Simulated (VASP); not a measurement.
Write the native input for VASP 6.6.1 that does the following.

```
Task                   : single point
Functional             : PBEsol
Dispersion             : D4
Potentials or basis    : VASP PAW PBE potentials, release 64 (O, Hf_pv, C)
Cutoff                 : 520 eV
k mesh                 : 12 × 12 × 1
Occupations            : gaussian, width 0.04 eV
Spin                   : no spin polarisation
Dipole correction      : yes
Further INCAR settings : ALGO = Fast; EDIFF = 1e-06; NBANDS = 26
```

The structure of Hf2CO2 lies in POSCAR:

```
Hf2CO2
1.0
    3.2130557320      0.0000000000      0.0000000000
   -1.6065278660      2.7825878877      0.0000000000
    0.0000000000      0.0000000000     25.9800000000
O Hf C
2 2 1
Direct
    0.3333333333      0.6666666667      0.5303697490
    0.0000000000      0.0000000000      0.7080682905
    0.0000000000      0.0000000000      0.5664402786
    0.3333333333      0.6666666667      0.6718391277
    0.6666666667      0.3333333333      0.6191226225
```

The cell was built by a generator and needn't be a form met in nature.

These files were run (other wordings do the same):

INCAR

```
PREC = Accurate
ENCUT = 520
EDIFF = 1E-6
ISMEAR = 0
SIGMA = 0.04
LREAL = False
LASPH = True
NELM = 100
ALGO = Fast
ISIF = 2
LWAVE = False
LCHARG = False
LDIPOL = True
IDIPOL = 3
DIPOL = 0.5 0.5 0.619
GGA = PS
IVDW = 13
NBANDS = 26
```

KPOINTS

```
Automatic mesh
0
Gamma
  12 12 1
```

Potentials or basis: VASP PAW PBE potentials, release 64 (O, Hf_pv, C).

Launch:

```console
$ cat potpaw_PBE.64/O/POTCAR potpaw_PBE.64/Hf_pv/POTCAR potpaw_PBE.64/C/POTCAR > POTCAR
$ mpirun -np 1 vasp_std > vasp.out
```

It gave:

- Largest force: 0.179 eV/Å
- Band gap on the k mesh: 0.89 eV, indirect (least direct gap 2.01 eV)
- Dispersion energy per atom: -0.081 eV

Caveat: the PAW data sets were made with another functional, which shifts forces and pressure a little; spin-orbit coupling is left out, which moves the levels of the heavy elements.

Wall time 2 min on 1 thread of AMD EPYC 9R45 (Zen 5), on a shared host, peak memory 0.36 GiB.
